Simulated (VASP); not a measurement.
The system is TlGa.

```
CELL_PARAMETERS angstrom
0.00000 3.02488 3.02488
3.02488 0.00000 3.02488
3.02488 3.02488 0.00000
ATOMIC_POSITIONS crystal
Tl 0.00000 0.00000 0.00000
Ga 0.50000 0.50000 0.50000
```

The cell was built by a generator and needn't be a form met in nature.

```yaml
Program: VASP 6.6.1
Task: relaxation of cell and atoms
Functional: r2SCAN
Dispersion: D3(BJ)
Potentials_or_basis: VASP PAW PBE potentials, release 64 (Tl_d, Ga_d)
Cutoff: 600 eV
k_mesh: 8 × 8 × 8
Occupations: methfessel-paxton, width 0.1 eV
Spin: no spin polarisation
```

At the start: pressure -3.3 GPa; volume 27.68 Å³/atom.

Q: How do energy, volume and symmetry change on relaxing?

A: Over 3 steps the energy falls by 33.0 meV/atom and the volume is 24.88 Å³/atom (-10.1 %); space group Fm-3m (No. 225, to 0.05 Å).

The path:
| step | energy change (eV) | largest force (eV/Å) | pressure (GPa) | volume (Å³) |
| --- | --- | --- | --- | --- |
| 1 | 0.0000 | 0.0000 | -3.33 | 55.35 |
| 2 | -0.0627 | 0.0000 | -0.91 | 50.88 |
| 3 | -0.0661 | 0.0000 | -0.03 | 49.76 |

Final structure:
```
CELL_PARAMETERS angstrom
0.00000 2.91938 2.91938
2.91938 0.00000 2.91938
2.91938 2.91938 0.00000
ATOMIC_POSITIONS crystal
Tl 0.00000 0.00000 0.00000
Ga 0.50000 0.50000 0.50000
```

Caveat: the PAW data sets were made with another functional, which shifts forces and pressure a little; pairwise dispersion overbinds metals, which lowers pressure and volume.

The r2SCAN+D3(BJ) cell relaxation behind this (2 atoms in its input) took 4.3 min (wall time) on one MPI rank of Intel Xeon Platinum 8375C (Ice Lake). The command was `mpirun -np 1 vasp_std > vasp.out`. The host was shared, so the time is rough.
